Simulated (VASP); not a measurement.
# TiMn2 (P4/mmm) in VASP: single point with PBE

Aim: the single point of TiMn2 with PBE.

Program: VASP 6.6.1. These are calculated values, not measurements. Logs are shortened: lines on timing, memory, paths and dates and some standing lists are left out, and cuts for length are marked.

### 1 The cell of the first run

The structure is tetragonal, space group P4/mmm (No. 123). Conventional cell: a = 3.127 Å, b = 3.127 Å, c = 8.893 Å, α = 90.00°, β = 90.00°, γ = 90.00°. Ti (site symmetry 4mm) has 5 Mn at 2.30 to 2.66 Å within 3.0 Å. Mn (site symmetry 4/mmm) has 4 Mn at 2.21 Å within 2.9 Å. Within 2.9 Å of Mn (site symmetry 4/mmm) lie 4 Mn at 2.21 Å and 2 Ti at 2.30 Å. Within 2.9 Å of Mn (site symmetry mmm) lie 4 Mn at 2.21 Å and 4 Ti at 2.66 Å.

The cell was built from a structure type or drawn by symmetry, and may not be a known phase.

### 2 Single point, PBE, collinear spin, ferromagnetic start

File INCAR:

```
SYSTEM = TiMn2
PREC = Accurate
ENCUT = 500
EDIFF = 1E-6
ISMEAR = 0
SIGMA = 0.1
LREAL = .FALSE.
LASPH = .TRUE.
NELM = 200
ALGO = Normal
ISIF = 2
LWAVE = .FALSE.
LCHARG = .FALSE.
ISPIN = 2
MAGMOM = 0 0 4 4 4 4
LORBIT = 11
LMAXMIX = 4
GGA = PE
NBANDS = 51
GGA_COMPAT = .FALSE.
```

File KPOINTS:

```
Automatic mesh
0
G
  6 6 4
  0 0 0
```

File POSCAR:

```
TiMn2
1.0
    3.1271369876      0.0000000000      0.0000000000
    0.0000000000      3.1271369876      0.0000000000
    0.0000000000      0.0000000000      8.8932104243
Ti Mn
2 4
Direct
    0.5000000000      0.5000000000      0.2586342232
    0.5000000000      0.5000000000      0.7413657768
    0.0000000000      0.0000000000      0.0000000000
    0.5000000000      0.5000000000      0.0000000000
    0.5000000000      0.0000000000      0.5000000000
    0.0000000000      0.5000000000      0.5000000000
```

Potentials or basis: VASP PAW PBE potentials, release 64 (Ti_sv, Mn_pv).

Command:

```
cat potpaw_PBE.64/Ti_sv/POTCAR potpaw_PBE.64/Mn_pv/POTCAR > POTCAR
mpirun -np 1 vasp_std > vasp.out
```

OUTCAR:

```text
SYSTEM = TiMn2
   PREC = Accurate
   ENCUT = 500
   EDIFF = 1E-6
   ISMEAR = 0
   LREAL = .FALSE.
   LASPH = .TRUE.
   NELM = 200
   ISIF = 2
   ISPIN = 2
   LORBIT = 11
   GGA = PE

 ion  position               nearest neighbor table
   1  0.500  0.500  0.259-   4 2.30   5 2.66   6 2.66   5 2.66   6 2.66
   2  0.500  0.500  0.741-   4 2.30   5 2.66   6 2.66   5 2.66   6 2.66
   3  0.000  0.000  0.000-   4 2.21   4 2.21   4 2.21   4 2.21
   4  0.500  0.500  0.000-   3 2.21   3 2.21   3 2.21   3 2.21   1 2.30   2 2.30
   5  0.500  0.000  0.500-   6 2.21   6 2.21   6 2.21   6 2.21   2 2.66   2 2.66   1 2.66   1 2.66

   6  0.000  0.500  0.500-   5 2.21   5 2.21   5 2.21   5 2.21   1 2.66   2 2.66   1 2.66   2 2.66

  LATTYP: Found a simple tetragonal cell.
 ALAT       =     3.1271369876
 C/A-ratio  =     2.8438825864

  Lattice vectors:

 A1 = (   3.1271369876,   0.0000000000,   0.0000000000)
 A2 = (   0.0000000000,   3.1271369876,   0.0000000000)
 A3 = (   0.0000000000,   0.0000000000,   8.8932104243)

Analysis of symmetry for initial positions (statically):
=====================================================================
 Subroutine PRICEL returns:
 Original cell was already a primitive cell.

 Routine SETGRP: Setting up the symmetry group for a
 simple tetragonal supercell.

 Subroutine GETGRP returns: Found 16 space group operations
 (whereof 16 operations were pure point group operations)
 out of a pool of 16 trial point group operations.

The static configuration has the point symmetry D_4h.

Analysis of symmetry for dynamics (positions and initial velocities):
=====================================================================
 Subroutine PRICEL returns:
 Original cell was already a primitive cell.

 Routine SETGRP: Setting up the symmetry group for a
 simple tetragonal supercell.

 Subroutine GETGRP returns: Found 16 space group operations
 (whereof 16 operations were pure point group operations)
 out of a pool of 16 trial point group operations.

The dynamic configuration has the point symmetry D_4h.

Analysis of structural, dynamic, and magnetic symmetry:
=====================================================================
 Subroutine PRICEL returns:
 Original cell was already a primitive cell.

 Routine SETGRP: Setting up the symmetry group for a
 simple tetragonal supercell.

 Subroutine GETGRP returns: Found 16 space group operations
 (whereof 16 operations were pure point group operations)
 out of a pool of 16 trial point group operations.

The overall configuration has the point symmetry D_4h.

 Subroutine INISYM returns: Found 16 space group operations
 (whereof 16 operations are pure point group operations),
 and found     1 'primitive' translations

----------------------------------------------------------------------------------------

                                     Primitive cell

  volume of cell :      86.9666

  direct lattice vectors                    reciprocal lattice vectors
     3.127136988  0.000000000  0.000000000     0.319781322  0.000000000  0.000000000
     0.000000000  3.127136988  0.000000000     0.000000000  0.319781322  0.000000000
     0.000000000  0.000000000  8.893210424     0.000000000  0.000000000  0.112445332

  length of vectors
     3.127136988  3.127136988  8.893210424     0.319781322  0.319781322  0.112445332

  position of ions in fractional coordinates (direct lattice)
     0.500000000  0.500000000  0.258634223
     0.500000000  0.500000000  0.741365777
     0.000000000  0.000000000  0.000000000
     0.500000000  0.500000000  0.000000000
     0.500000000  0.000000000  0.500000000
     0.000000000  0.500000000  0.500000000

  ion indices of the primitive-cell ions
   primitive index   ion index
                 1           1
                 2           2
                 3           3
                 4           4
                 5           5
                 6           6

[... 50 lines left out ...]
  0.333333  0.000000  0.500000      4.000000
  0.500000  0.000000  0.500000      2.000000
 [... further k-points ...]
   k-points           NKPTS =     30   k-points in BZ     NKDIM =     30   number of bands    NBANDS=     51
   number of dos      NEDOS =    301   number of ions     NIONS =      6
   total plane-waves  NPLWV =  40320
   dimension x,y,z NGX =    24 NGY =   24 NGZ =   70
   dimension x,y,z NGXF=    48 NGYF=   48 NGZF=  140
   ions per type =               2   4
   NGX,Y,Z   is equivalent  to a cutoff of  12.76, 12.76, 13.09 a.u.
   NGXF,Y,Z  is equivalent  to a cutoff of  25.52, 25.52, 26.17 a.u.
 SYSTEM =  TiMn2
   PREC   = accura    normal or accurate (medium, high low for compatibility)
   ISTART =      0    job   : 0-new  1-cont  2-samecut
   ICHARG =      2    charge: 1-file 2-atom 10-const
   ISPIN  =      2    spin polarized calculation?
   LNONCOLLINEAR =      F non collinear calculations
   LSORBIT =      F    spin-orbit coupling
   LASPH  =      T    aspherical Exc in radial PAW
   ENCUT  =  500.0 eV  36.75 Ry    6.06 a.u.   5.70  5.70 16.21*2*pi/ulx,y,z
   NELM   =    200;   NELMIN=  2; NELMDL= -5     # of ELM steps
   EDIFF  = 0.1E-05   stopping-criterion for ELM
   LREAL  =      F    real-space projection
   EDIFFG = 0.1E-04   stopping-criterion for IOM
   NSW    =      0    number of steps for IOM
   IBRION =     -1    ionic relax: 0-MD 1-quasi-New 2-CG
   NFREE  =      0    steps in history (QN), initial steepest desc. (CG)
   ISIF   =      2    stress and relaxation
   ISYM   =      2    0-nonsym 1-usesym 2-fastsym
   POTIM  = 0.5000    time-step for ionic-motion
   TEBEG  =    0.0;   TEEND  =   0.0 temperature during run
   PSTRESS=    0.0 pullay stress
   NELECT =      76.0000    total number of electrons
   NUPDOWN=      -1.0000    fix difference up-down
   EMIN   =  10.00;   EMAX   =-10.00  energy-range for DOS
   EFERMI =   0.00;   METHOD = LEGACY
   ISMEAR =     0;   SIGMA  =   0.10  broadening in eV -4-tet -1-fermi 0-gaus
   EFERMI_NEDOS =   21; number of points for ismear=-14 and -15
   IALGO  =     38    algorithm
   IMIX   =      4    mixing-type and parameters
     AMIX     =   0.40;   BMIX     =  1.00
     AMIX_MAG =   1.60;   BMIX_MAG =  1.00
  volume/ion in A,a.u.               =      14.49        97.81
  Fermi-wavevector in a.u.,A,eV,Ry     =   1.565171  2.957745 33.331029  2.449761
  Thomas-Fermi vector in A             =   2.667687
   LORBIT       =     11    0 simple, 1 ext, 2 COOP (PROOUT), +10 PAW based schemes
   GGA     = PE    functional components
   LHFCALC =     F    Hartree Fock is set to
   AEXX    =    0.0000 exact exchange contribution
   IVDW    =     0    specifies the selected vdW correction
   LEPSILON=     F    determine dielectric tensor
   LRPA    =     F    only Hartree local field effects (RPA)
 spin polarized calculation
 Gauss-broadening in eV      SIGMA  =   0.10
  energy-cutoff  :      500.00
  volume of cell :       86.97
 maximum number of plane-waves:      2232
 NGX is ok and might be reduce to    24
   NGX = 11   NGY = 11   NGZ = 33

 number of electron      75.9999948 magnetization      11.0893278

 number of electron      75.9999947 magnetization       0.3143449

 Free energy of the ion-electron system (eV)
  ---------------------------------------------------
  ext. energy  EPLUGINS =         0.00000000
  ---------------------------------------------------
  free energy    TOTEN  =       -48.69073937 eV

  energy without entropy =      -48.64534268  energy(sigma->0) =      -48.66804102

 E-fermi :   8.2955     XC(G=0): -12.1331

 val. band max:        8.2839353785   @ k =   0.5000   0.3333   0.5000
 cond. band min:       8.2958010129   @ k =   0.3333   0.1667   0.2500
 fundamental gap:      0.0118656345
 Fermi energy:         8.2954663677

 spin component 1

 k-point     1 :       0.0000    0.0000    0.0000
  band No.  band energies     occupation
      1     -48.7639      1.00000
      2     -48.7591      1.00000
      3     -40.2790      1.00000
      4     -40.2790      1.00000
      5     -40.2768      1.00000
      6     -40.2768      1.00000
[... 1261 lines left out ...]
     49       9.9428      0.00000
     50      10.3079      0.00000

 [... further k-points ...]

 spin component 2

 k-point     1 :       0.0000    0.0000    0.0000
  band No.  band energies     occupation
      1     -48.6841      1.00000
      2     -48.6792      1.00000
      3     -40.2575      1.00000
      4     -40.2575      1.00000
      5     -40.2534      1.00000
      6     -40.2534      1.00000
[... 1261 lines left out ...]
     49       9.9898      0.00000
     50      10.3347      0.00000

 [... further k-points ...]

 [bands above 50 left out]

------------------------ aborting loop because EDIFF is reached ----------------------------------------

  FORCE on cell =-STRESS in cart. coord.  units (eV):
  Direction    XX          YY          ZZ          XY          YZ          ZX
  --------------------------------------------------------------------------------------
  -------------------------------------------------------------------------------------
  Total       -0.0090991     -0.0090991     -0.0406024      0.0000000      0.0000000     -0.0000000
  in kB       -0.1676327     -0.1676327     -0.7480149      0.0000000      0.0000000     -0.0000000
  external PRESSURE =      -0.3610934 kB  Pullay stress =       0.0000000 kB

 VOLUME and BASIS-vectors are now :
 -----------------------------------------------------------------------------
  energy-cutoff  :      500.00
  volume of cell :       86.97
      direct lattice vectors                 reciprocal lattice vectors
     3.127136988  0.000000000  0.000000000     0.319781322  0.000000000  0.000000000
     0.000000000  3.127136988  0.000000000     0.000000000  0.319781322  0.000000000
     0.000000000  0.000000000  8.893210424     0.000000000  0.000000000  0.112445332

 POSITION                                       TOTAL-FORCE (eV/Angst)
 -----------------------------------------------------------------------------------
      1.56357      1.56357      2.30009         0.000000      0.000000      0.016568
      1.56357      1.56357      6.59312        -0.000000     -0.000000     -0.016568
      0.00000      0.00000      0.00000         0.000000      0.000000      0.000000
      1.56357      1.56357      0.00000         0.000000      0.000000      0.000000
      1.56357      0.00000      4.44661         0.000000      0.000000      0.000000
      0.00000      1.56357      4.44661         0.000000      0.000000      0.000000
 -----------------------------------------------------------------------------------
    total drift:                                0.000000     -0.000000      0.000000

  FREE ENERGIE OF THE ION-ELECTRON SYSTEM (eV)
  ---------------------------------------------------
  free  energy   TOTEN  =       -48.6907393684 eV

  energy  without entropy=      -48.6453426806  energy(sigma->0) =      -48.66804102

 total charge

# of ion       s       p       d       tot
------------------------------------------
    1        2.217   6.111   1.905  10.233
    2        2.217   6.111   1.905  10.233
    3        0.402   6.311   5.221  11.935
    4        0.498   6.333   5.375  12.206
    5        0.463   6.342   5.294  12.099
    6        0.463   6.342   5.294  12.099
--------------------------------------------------
tot          6.259  37.549  24.996  68.804

 magnetization (x)

# of ion       s       p       d       tot
------------------------------------------
    1        0.002   0.002   0.082   0.087
    2        0.002   0.002   0.082   0.087
    3       -0.000   0.000   0.058   0.058
    4       -0.001  -0.001  -0.020  -0.022
    5       -0.001   0.001   0.020   0.021
    6       -0.001   0.001   0.020   0.021
--------------------------------------------------
tot          0.003   0.005   0.242   0.250
```

Wall time 11 min (1 thread of Intel Xeon Platinum 8375C at 2.90GHz (Ice Lake), shared host); peak memory 0.33 GiB.

What came out:

```yaml
Free_energy: -48.6907 eV
Pressure: 0.0 GPa
Largest_force: 0.017 eV/Å
Net_moment: 0.31 μB per cell
Site_moments: Ti +0.09; Mn +0.06, -0.02, +0.02 (each value once) μB
Valence_electrons_inside_the_program's_atomic_spheres: Ti 10.23; Mn 11.94, 12.21, 12.10 (each value once)
```

Forces in eV/Å, atoms in the order of the input:
```
Ti   0.000  0.000  0.017
Ti   0.000  0.000 -0.017
Mn   0.000  0.000  0.000
Mn   0.000  0.000  0.000
Mn   0.000  0.000  0.000
Mn   0.000  0.000  0.000
```
